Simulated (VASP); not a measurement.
Computed with optB88-vdW, VASP's PBE PAW potentials (set 64) (plane waves; VASP).

VASP input:

### INCAR
```
MAGMOM = 2.4 -2.4 -0.1 2*0.1 -0.1
ISMEAR = 1   ! Methfessel-Paxton
AGGAC = 0.0
ALGO = Normal   ! blocked Davidson
PARAM1 = 0.1833333333
SIGMA = 0.1   ! width (eV)
EDIFF = 1E-7
LUSE_VDW = .True.
SYSTEM = MnO2
PARAM2 = 0.22
LREAL = .False.
NSW = 30
ISIF = 4   ! ions and shape, fixed volume
LWAVE = .False.
LASPH = .True.
PREC = Accurate
EDIFFG = -0.01   ! ionic stop
IBRION = 2
NELM = 100   ! most electronic steps
ENCUT = 520   ! plane-wave cut-off (eV)
LORBIT = 10
LMAXMIX = 4   ! l cut-off of mixed one-centre charges
ISPIN = 2   ! spin-polarised
GGA = BO
LCHARG = .False.
```

### POSCAR
```
MnO2
1
    4.3205662486     0.0000000000     0.0000000000
    0.0000000000     4.3205662486     0.0000000000
    0.0000000000     0.0000000000     2.8037033821
Mn O
2 4
Direct
  0.0000000000   0.0000000000   0.0000000000
  0.5000000000   0.5000000000   0.5000000000
  0.3035618408   0.3035618408   0.0000000000
  0.8035618408   0.1964381592   0.5000000000
  0.1964381592   0.8035618408   0.5000000000
  0.6964381592   0.6964381592   0.0000000000
```

KPOINTS:
```
Automatic mesh
0
Gamma
7 7 11
0 0 0
```

POTCAR, in this order: Mn_pv O (PBE.64 set). Program: vasp_std.

The resulting files:

### OSZICAR
```
       N       E                     dE             d eps       ncg     rms          rms(c)
DAV:   1     0.665204094744E+03    0.66520E+03   -0.28843E+04  7392   0.205E+03
DAV:   2     0.318409206561E+02   -0.63336E+03   -0.59508E+03  7770   0.575E+02
DAV:   3    -0.483237342331E+02   -0.80165E+02   -0.78274E+02  8852   0.195E+02
DAV:   4    -0.512482992514E+02   -0.29246E+01   -0.28049E+01  8420   0.339E+01
DAV:   5    -0.512980823569E+02   -0.49783E-01   -0.49575E-01  7524   0.497E+00    0.483E+01
DAV:   6    -0.453473208359E+02    0.59508E+01   -0.16670E+02  8986   0.122E+02    0.512E+01
DAV:   7    -0.375856500951E+02    0.77617E+01   -0.11497E+02  9202   0.125E+02    0.217E+01
DAV:   8    -0.354943899468E+02    0.20913E+01   -0.85441E+00  7494   0.298E+01    0.826E+00
DAV:   9    -0.351633853392E+02    0.33100E+00   -0.19014E+00  9538   0.141E+01    0.289E+00
DAV:  10    -0.351777584518E+02   -0.14373E-01   -0.17990E-01  7554   0.353E+00    0.158E+00
DAV:  11    -0.351747720854E+02    0.29864E-02   -0.20476E-02  7728   0.160E+00    0.485E-01
DAV:  12    -0.351741212571E+02    0.65083E-03   -0.50251E-03  8886   0.102E+00    0.176E-01
DAV:  13    -0.351741541800E+02   -0.32923E-04   -0.33140E-04  7916   0.152E-01    0.613E-02
DAV:  14    -0.351741341441E+02    0.20036E-04   -0.11689E-04  8258   0.982E-02    0.262E-02
DAV:  15    -0.351741342492E+02   -0.10514E-06   -0.31614E-05  7976   0.716E-02    0.180E-02
DAV:  16    -0.351741324568E+02    0.17924E-05   -0.82324E-06  7850   0.390E-02    0.569E-03
DAV:  17    -0.351741325604E+02   -0.10358E-06   -0.13083E-06  9320   0.153E-02    0.191E-03
DAV:  18    -0.351741322859E+02    0.27452E-06   -0.14577E-07  3874   0.380E-03    0.935E-04
DAV:  19    -0.351741322768E+02    0.90595E-08   -0.20394E-08  3642   0.161E-03
   1 F= -.35174132E+02 E0= -.35174218E+02  d E =-.351741E+02  mag=     0.0000
       N       E                     dE             d eps       ncg     rms          rms(c)
DAV:   1    -0.351813034875E+02   -0.71712E-02   -0.65078E+00  7200   0.178E+01    0.139E+00
DAV:   2    -0.351832090450E+02   -0.19056E-02   -0.19842E-01  8308   0.366E+00    0.915E-01
DAV:   3    -0.351780915620E+02    0.51175E-02   -0.15862E-02  9270   0.164E+00    0.578E-01
DAV:   4    -0.351758815748E+02    0.22100E-02   -0.10346E-02  9106   0.114E+00    0.297E-01
DAV:   5    -0.351757382073E+02    0.14337E-03   -0.22839E-03  7914   0.565E-01    0.107E-01
DAV:   6    -0.351757322766E+02    0.59307E-05   -0.14255E-04  7952   0.116E-01    0.655E-02
DAV:   7    -0.351757242809E+02    0.79957E-05   -0.21813E-05  8500   0.411E-02    0.210E-02
DAV:   8    -0.351757243675E+02   -0.86571E-07   -0.71942E-06  8240   0.215E-02    0.714E-03
DAV:   9    -0.351757243513E+02    0.16260E-07   -0.45284E-07  6452   0.785E-03
   2 F= -.35175724E+02 E0= -.35175779E+02  d E =-.159207E-02  mag=     0.0000
       N       E                     dE             d eps       ncg     rms          rms(c)
DAV:   1    -0.351819246745E+02   -0.62003E-02   -0.14143E+00  7200   0.829E+00    0.651E-01
DAV:   2    -0.351824892094E+02   -0.56453E-03   -0.44096E-02  8318   0.177E+00    0.446E-01
DAV:   3    -0.351813922658E+02    0.10969E-02   -0.41520E-03  9544   0.879E-01    0.289E-01
DAV:   4    -0.351807641960E+02    0.62807E-03   -0.23692E-03  8910   0.544E-01    0.126E-01
DAV:   5    -0.351807456486E+02    0.18547E-04   -0.45552E-04  7530   0.219E-01    0.519E-02
DAV:   6    -0.351807457961E+02   -0.14747E-06   -0.24496E-05  7984   0.403E-02    0.301E-02
DAV:   7    -0.351807434510E+02    0.23451E-05   -0.56057E-06  8486   0.216E-02    0.933E-03
DAV:   8    -0.351807436729E+02   -0.22196E-06   -0.15980E-06  7540   0.114E-02    0.300E-03
DAV:   9    -0.351807437381E+02   -0.65178E-07   -0.73254E-08  3612   0.321E-03
   3 F= -.35180744E+02 E0= -.35180818E+02  d E =-.661146E-02  mag=     0.0000
```

File OUTCAR:
```
------------------------ aborting loop because EDIFF is reached ----------------------------------------
  FORCE on cell =-STRESS in cart. coord.  units (eV):
  Direction    XX          YY          ZZ          XY          YZ          ZX
  --------------------------------------------------------------------------------------
  Total        5.6221580      5.6221580      5.6189775      0.0000000      0.0000000      0.0000000
  in kB      172.1076706    172.1076706    172.0103080      0.0000000      0.0000000      0.0000000
  external PRESSURE =     172.0752164 kB  Pullay stress =       0.0000000 kB
  volume of cell :       52.34
      direct lattice vectors                 reciprocal lattice vectors
     4.313981284  0.000000000  0.000000000     0.231804436 -0.000000000  0.000000000
     0.000000000  4.313981284  0.000000000     0.000000000  0.231804436  0.000000000
     0.000000000  0.000000000  2.812269195     0.000000000  0.000000000  0.355584736
 POSITION                                       TOTAL-FORCE (eV/Angst)
 -----------------------------------------------------------------------------------
      0.00000      0.00000      0.00000         0.000000      0.000000      0.000000
      2.15699      2.15699      1.40613         0.000000      0.000000      0.000000
      1.30390      1.30390      0.00000        -0.000382     -0.000382      0.000000
      3.46089      0.85309      1.40613        -0.000382      0.000382     -0.000000
      0.85309      3.46089      1.40613         0.000382     -0.000382      0.000000
      3.01008      3.01008      0.00000         0.000382      0.000382     -0.000000
 -----------------------------------------------------------------------------------
    total drift:                               -0.000000     -0.000000     -0.000000
  FREE ENERGIE OF THE ION-ELECTRON SYSTEM (eV)
  ---------------------------------------------------
  free  energy   TOTEN  =       -35.1807437381 eV

  energy  without entropy=      -35.1809676949  energy(sigma->0) =      -35.18081839

 total charge

# of ion       s       p       d       tot
------------------------------------------
    1        0.374   6.518   4.999  11.891
    2        0.374   6.518   4.999  11.891
    3        1.565   3.497   0.000   5.062
    4        1.565   3.497   0.000   5.062
    5        1.565   3.497   0.000   5.062
    6        1.565   3.497   0.000   5.062
--------------------------------------------------
tot          7.008  27.023   9.999  44.030

 magnetization (x)

# of ion       s       p       d       tot
------------------------------------------
    1        0.010   0.017   2.331   2.358
    2       -0.010  -0.017  -2.331  -2.358
    3       -0.001  -0.045   0.000  -0.046
    4        0.001   0.045   0.000   0.046
    5        0.001   0.045   0.000   0.046
    6       -0.001  -0.045   0.000  -0.046
--------------------------------------------------
tot          0.000   0.000   0.000   0.000

 reached required accuracy - stopping structural energy minimisation
```
(Selected blocks of OUTCAR.)

File CONTCAR:
```
MnO2
   1.00000000000000
     4.3139812836713709    0.0000000000000000    0.0000000000000000
     0.0000000000000000    4.3139812836713709    0.0000000000000000
     0.0000000000000000    0.0000000000000000    2.8122691953788852
  Mn              O
     2     4
Direct
     0.0000000000000000    0.0000000000000000    0.0000000000000000
     0.5000000000000000    0.5000000000000000    0.5000000000000000
     0.3022498687783763    0.3022498687783763    0.0000000000000000
     0.8022498687783763    0.1977501312216237    0.5000000000000000
     0.1977501312216237    0.8022498687783763    0.5000000000000000
     0.6977501312216237    0.6977501312216237    0.0000000000000000
```

File OUTCAR:
```
 val. band max:        5.9203313924   @ k =   0.4286   0.4286   0.1818

 cond. band min:       5.9310901618   @ k =   0.4286   0.4286   0.0909


 Fermi energy:         5.9268997568

 spin component 1

 k-point     1 :       0.0000    0.0000    0.0000
  band No.  band energies     occupation
      1     -44.5361      1.00000
      2     -44.4299      1.00000
      3     -44.3870      1.00000
      4     -41.9531      1.00000
      5     -41.9389      1.00000
      6     -41.9330      1.00000
      7     -14.3992      1.00000
      8     -12.3421      1.00000
      9     -11.9819      1.00000
     10     -11.8895      1.00000
     11      -2.2312      1.00000
     12      -1.4146      1.00000
     13      -0.9586      1.00000
     14       0.0073      1.00000
     15       0.3841      1.00000
     16       1.6592      1.00000
     17       1.7249      1.00000
     18       2.2611      1.00000
     19       3.6161      1.00000
     20       3.7237      1.00000
     21       4.1897      1.00000
     22       4.3540      1.00000
     23       4.6467      1.00000
     24       4.6892      1.00000
     25       5.3458      1.00000
     26       5.6264      1.00009
     27       6.0634     -0.03297
     28       7.2158     -0.00000
     29       7.8060     -0.00000
     30       9.3003      0.00000

 k-point     2 :       0.1429    0.0000    0.0000
  band No.  band energies     occupation
      1     -44.5361      1.00000
      2     -44.4299      1.00000
      3     -44.3870      1.00000
      4     -41.9531      1.00000
      5     -41.9390      1.00000
      6     -41.9331      1.00000
      7     -14.3113      1.00000
      8     -12.4337      1.00000
      9     -12.0049      1.00000
     10     -11.9167      1.00000
     11      -2.0726      1.00000
     12      -1.3363      1.00000
     13      -0.8046      1.00000
     14       0.0136      1.00000
     15       0.4100      1.00000
     16       1.4812      1.00000
...
```

The compound is MnO2 in the rutile structure. This cell is one point of a volume scan, at 0.94 of the reference volume. Symmetry was kept, so distortions that lower it aren't found.
